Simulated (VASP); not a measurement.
```xyz
2
Lattice="1.8284 -3.0402 0.0000 1.8284 3.0402 0.0000 0.0000 0.0000 5.6438" Properties=species:S:1:pos:R:3 pbc="T T T"
Y      1.8284     1.0370     1.4110
Y      1.8284    -1.0370     4.2329
```

Method: PBE GGA, VASP's PBE PAW potentials (set 64) (plane waves; VASP 6.6.1). Run with 480 eV cut-off, 10×10×6 Γ-centred mesh, first-order Methfessel-Paxton smearing of 0.10 eV, potentials Y_sv.

Question: Give the stress tensor in GPa (positive for a compressed cell).

Answer: 
```
1.21  0.00  0.00
0.00  3.42  0.00
0.00  0.00  0.93
```
The pressure is its mean diagonal, 1.85 GPa.

The compound is Y in the hcp structure. This cell was strained or had an atom moved on purpose. Symmetry was kept, so distortions that lower it aren't found.
